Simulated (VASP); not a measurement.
Calculation: PBE GGA, VASP's PBE PAW potentials (set 64) (plane waves; VASP).

VASP input:

File KPOINTS:
```
Automatic
0
gamma
  14 14 14
```

**POSCAR**
```
NbC
1.0
  0.0000000000   2.2413057010   2.2413057010
  2.2413057010   0.0000000000   2.2413057010
  2.2413057010   2.2413057010   0.0000000000
Nb C
1 1
Cart
  0.0000000000   0.0000000000   0.0000000000
  2.2413057010   2.2413057010   2.2413057010
```

### INCAR
```
SYSTEM = NbC
PREC = Accurate
ENCUT = 600
EDIFF = 1E-7
NELM = 100
ALGO = Normal
LREAL = .FALSE.
LASPH = .TRUE.
ISMEAR = 1
SIGMA = 0.1
GGA = PE
LMAXMIX = 4
LWAVE = .FALSE.
LCHARG = .FALSE.
ISIF = 3
IBRION = 2
NSW = 40
EDIFFG = -0.01
PSTRESS = 50
```

POTCAR, in this order: Nb_sv C (PBE.64 set). Program: vasp_std.

The run wrote:

OSZICAR:
```
       N       E                     dE             d eps       ncg     rms          rms(c)
DAV:   1     0.164575723860E+03    0.16458E+03   -0.10104E+04  2504   0.159E+03
DAV:   2    -0.134756216994E+02   -0.17805E+03   -0.17060E+03  2780   0.527E+02
DAV:   3    -0.236262566278E+02   -0.10151E+02   -0.96748E+01  3648   0.101E+02
DAV:   4    -0.242897463387E+02   -0.66349E+00   -0.65980E+00  3784   0.260E+01
DAV:   5    -0.243185938054E+02   -0.28847E-01   -0.28538E-01  3828   0.442E+00    0.130E+01
DAV:   6    -0.206861464296E+02    0.36324E+01   -0.19533E+01  3896   0.388E+01    0.389E+00
DAV:   7    -0.205513012361E+02    0.13485E+00   -0.79616E-01  3612   0.962E+00    0.229E+00
DAV:   8    -0.205489884143E+02    0.23128E-02   -0.12030E-01  3388   0.383E+00    0.668E-01
DAV:   9    -0.205461283646E+02    0.28600E-02   -0.23461E-02  3360   0.122E+00    0.312E-01
DAV:  10    -0.205464785279E+02   -0.35016E-03   -0.15610E-03  3816   0.486E-01    0.119E-01
DAV:  11    -0.205463854344E+02    0.93094E-04   -0.59388E-04  3056   0.182E-01    0.251E-02
DAV:  12    -0.205463857332E+02   -0.29880E-06   -0.40611E-05  3816   0.973E-02    0.934E-03
DAV:  13    -0.205463851801E+02    0.55306E-06   -0.21555E-06  3904   0.138E-02    0.617E-03
DAV:  14    -0.205463853388E+02   -0.15864E-06   -0.55311E-07  3108   0.140E-02    0.536E-03
DAV:  15    -0.205463852946E+02    0.44134E-07   -0.41212E-08  1648   0.365E-03
   1 F= -.19843648E+02 E0= -.19843367E+02  d E =-.198436E+02
       N       E                     dE             d eps       ncg     rms          rms(c)
DAV:   1    -0.208211288164E+02   -0.27474E+00   -0.11598E+01  2612   0.550E+01    0.502E+00
DAV:   2    -0.205298999971E+02    0.29123E+00   -0.91041E-01  3012   0.150E+01    0.171E+00
DAV:   3    -0.204757447444E+02    0.54155E-01   -0.25598E-01  4140   0.533E+00    0.661E-01
DAV:   4    -0.204814385891E+02   -0.56938E-02   -0.14831E-02  3712   0.102E+00    0.390E-01
DAV:   5    -0.204863403755E+02   -0.49018E-02   -0.15114E-02  4208   0.111E+00    0.345E-01
DAV:   6    -0.204874935344E+02   -0.11532E-02   -0.17924E-03  4548   0.397E-01    0.138E-01
DAV:   7    -0.204873911578E+02    0.10238E-03   -0.43733E-04  3136   0.219E-01    0.269E-02
DAV:   8    -0.204873830030E+02    0.81549E-05   -0.63258E-05  4108   0.791E-02    0.151E-02
DAV:   9    -0.204873823100E+02    0.69293E-06   -0.68337E-06  3072   0.355E-02    0.665E-03
DAV:  10    -0.204873825405E+02   -0.23044E-06   -0.22439E-06  4040   0.159E-02    0.164E-03
DAV:  11    -0.204873827568E+02   -0.21634E-06   -0.93954E-08  1632   0.441E-03    0.941E-04
DAV:  12    -0.204873826744E+02    0.82387E-07   -0.17166E-08  1456   0.192E-03
   2 F= -.19820373E+02 E0= -.19820071E+02  d E =0.232757E-01
       N       E                     dE             d eps       ncg     rms          rms(c)
DAV:   1    -0.206904888396E+02   -0.20311E+00   -0.53963E+00  2652   0.380E+01    0.316E+00
DAV:   2    -0.205647758642E+02    0.12571E+00   -0.50552E-01  3168   0.108E+01    0.121E+00
DAV:   3    -0.205368400564E+02    0.27936E-01   -0.88712E-02  4296   0.320E+00    0.321E-01
DAV:   4    -0.205383354816E+02   -0.14954E-02   -0.13212E-02  4272   0.976E-01    0.285E-01
DAV:   5    -0.205404479835E+02   -0.21125E-02   -0.25520E-03  4608   0.386E-01    0.125E-01
DAV:   6    -0.205409920398E+02   -0.54406E-03   -0.19239E-03  4416   0.375E-01    0.454E-02
DAV:   7    -0.205409923129E+02   -0.27302E-06   -0.24483E-04  3156   0.154E-01    0.166E-02
DAV:   8    -0.205409896962E+02    0.26166E-05   -0.17426E-05  3764   0.465E-02    0.438E-03
DAV:   9    -0.205409894468E+02    0.24947E-06   -0.11603E-06  3564   0.101E-02    0.634E-03
DAV:  10    -0.205409905953E+02   -0.11485E-05   -0.70385E-07  2912   0.109E-02    0.829E-04
DAV:  11    -0.205409906173E+02   -0.22044E-07   -0.21534E-08  1512   0.216E-03
   3 F= -.19849542E+02 E0= -.19849253E+02  d E =-.589376E-02
```

**OUTCAR**
```
------------------------ aborting loop because EDIFF is reached ----------------------------------------
  FORCE on cell =-STRESS in cart. coord.  units (eV):
  Direction    XX          YY          ZZ          XY          YZ          ZX
  --------------------------------------------------------------------------------------
  Total        0.6833046      0.6833046      0.6833046      0.0000000      0.0000000      0.0000000
  in kB       49.4111048     49.4111048     49.4111048      0.0000000      0.0000000      0.0000000
  external PRESSURE =      -0.5888952 kB  Pullay stress =      50.0000000 kB
  volume of cell :       22.16
      direct lattice vectors                 reciprocal lattice vectors
     0.000000000  2.229239761  2.229239761    -0.224291711  0.224291711  0.224291711
     2.229239761  0.000000000  2.229239761     0.224291711 -0.224291711  0.224291711
     2.229239761  2.229239761 -0.000000000     0.224291711  0.224291711 -0.224291711
  FREE ENERGIE OF THE ION-ELECTRON SYSTEM (eV)
  ---------------------------------------------------
  free  energy   TOTEN  =       -20.5409906173 eV

  energy  without entropy=      -20.5401225615  energy(sigma->0) =      -20.54070127
  enthalpy is  TOTEN    =       -19.8495422434 eV   P V=        0.6914483739

 reached required accuracy - stopping structural energy minimisation
```
(Selected blocks of OUTCAR.)

File CONTCAR:
```
NbC
   1.00000000000000
     0.0000000000000000    2.2292397614628916    2.2292397614628916
     2.2292397614628916    0.0000000000000000    2.2292397614628916
     2.2292397614628916    2.2292397614628916   -0.0000000000000000
  Nb              C
     1     1
Direct
     0.0000000000000000    0.0000000000000000    0.0000000000000000
     0.5000000000000000    0.5000000000000000    0.5000000000000000
```

The compound is NbC in the rock salt structure. This run relaxes it under an external pressure of 5 GPa. Symmetry was kept, so distortions that lower it aren't found. The electron count is odd and the run is not spin-polarised, which forces a metal.
